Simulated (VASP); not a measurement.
Output of a VASP run:

**OSZICAR**
```
       N       E                     dE             d eps       ncg     rms          rms(c)
DAV:   1    -0.877322691094E+02   -0.87732E+02   -0.42181E-05  5088   0.499E-02    0.121E-02
DAV:   2    -0.877323093193E+02   -0.40210E-04   -0.35662E-04  5542   0.146E-01    0.262E-02
DAV:   3    -0.877322651856E+02    0.44134E-04   -0.27723E-04  5138   0.125E-01    0.972E-03
DAV:   4    -0.877322612080E+02    0.39776E-05   -0.19340E-05  4506   0.327E-02    0.267E-03
DAV:   5    -0.877322613079E+02   -0.99893E-07   -0.10627E-06  3134   0.559E-03
   1 F= -.87732261E+02 E0= -.87732323E+02  d E =0.183720E-03
```

File OUTCAR:
```
------------------------ aborting loop because EDIFF is reached ----------------------------------------
  FORCE on cell =-STRESS in cart. coord.  units (eV):
  Direction    XX          YY          ZZ          XY          YZ          ZX
  --------------------------------------------------------------------------------------
  Total       -3.3857138     -3.6508218     -0.2879105     -0.3749196      0.0000000      0.0000000
  in kB      -24.4364079    -26.3498260     -2.0779957     -2.7059844      0.0000000      0.0000000
  external PRESSURE =     -17.6214099 kB  Pullay stress =       0.0000000 kB
  volume of cell :      221.98
      direct lattice vectors                 reciprocal lattice vectors
     2.760178676  0.000000000  0.000000000     0.362295386  0.128090712  0.000000000
    -0.920059222  2.602321477  0.000000000     0.000000000  0.384272277  0.000000000
     0.000000000  0.000000000 30.904756330     0.000000000  0.000000000  0.032357479
 POSITION                                       TOTAL-FORCE (eV/Angst)
 -----------------------------------------------------------------------------------
      0.92006      1.30116      8.77721        -0.000000      0.000000      0.029791
      0.00000      0.00000     10.94778         0.000000     -0.000000     -0.021441
      0.92006      1.30116     13.20265        -0.000000     -0.000000     -0.004157
      0.00000      0.00000     15.45238         0.000000      0.000000      0.000000
      0.92006      1.30116     17.70210         0.000000      0.000000      0.004157
      0.00000      0.00000     19.95697        -0.000000      0.000000      0.021441
      0.92006      1.30116     22.12755         0.000000      0.000000     -0.029791
 -----------------------------------------------------------------------------------
    total drift:                                0.000000      0.000000     -0.000000
  FREE ENERGIE OF THE ION-ELECTRON SYSTEM (eV)
  ---------------------------------------------------
  free  energy   TOTEN  =       -87.7322613079 eV

  energy  without entropy=      -87.7324450282  energy(sigma->0) =      -87.73232255

 total charge

# of ion       s       p       d       tot
------------------------------------------
    1        2.416   6.236   3.308  11.960
    2        2.400   6.330   3.359  12.090
    3        2.396   6.326   3.333  12.055
    4        2.397   6.336   3.313  12.046
    5        2.396   6.326   3.333  12.055
    6        2.400   6.330   3.359  12.090
    7        2.416   6.236   3.308  11.960
--------------------------------------------------
tot         16.821  44.120  23.313  84.254
```
(Selected blocks of OUTCAR.)

POSCAR:
```
W(110) slab
1
    2.7601786759     0.0000000000     0.0000000000
   -0.9200592224     2.6023214770     0.0000000000
    0.0000000000     0.0000000000    30.9047563301
W
7
Direct
  0.5000000000   0.5000000000   0.2840084036
  0.0000000000   0.0000000000   0.3542427053
  0.5000000000   0.5000000000   0.4272045882
  0.0000000000   0.0000000000   0.5000000000
  0.5000000000   0.5000000000   0.5727954118
  0.0000000000   0.0000000000   0.6457572947
  0.5000000000   0.5000000000   0.7159915964
```

Question: Reconstruct the remaining input files.

Answer: Several could match; the one computed here: the input of the run itself, PBE GGA, plane waves, VASP's PBE PAW potentials (set 64).

### KPOINTS
```
Automatic mesh
0
Gamma
11 11 1
0 0 0
```

**INCAR**
```
# general
SYSTEM   =  W(110) slab
PREC     =  Normal
ENCUT    =  400   # plane-wave cut-off (eV)
LREAL    =  .FALSE.   # projection in real space or not
LASPH    =  .TRUE.   # aspherical one-centre terms

# electronic loop
EDIFF    =  1E-6   # SCF stop (eV)
NELM     =  100
NELMIN   =  4
ALGO     =  Normal   # blocked Davidson
LMAXMIX  =  6

# smearing
ISMEAR   =  1
SIGMA    =  0.1   # width (eV)

# functional
GGA      =  PE   # PBE

# output
LWAVE    =  .FALSE.
LCHARG   =  .FALSE.
LORBIT   =  11   # lm-projected
LVHAR    =  .TRUE.

# other
LDIPOL   =  .TRUE.
IDIPOL   =  3
DIPOL    =  0.5 0.5 0.5
```

POTCAR, in this order: W_sv (PBE.64 set). Program: vasp_std. Read from the step before: WAVECAR.

The cell is a thin slab with vacuum, built from W (bcc): (110) face.
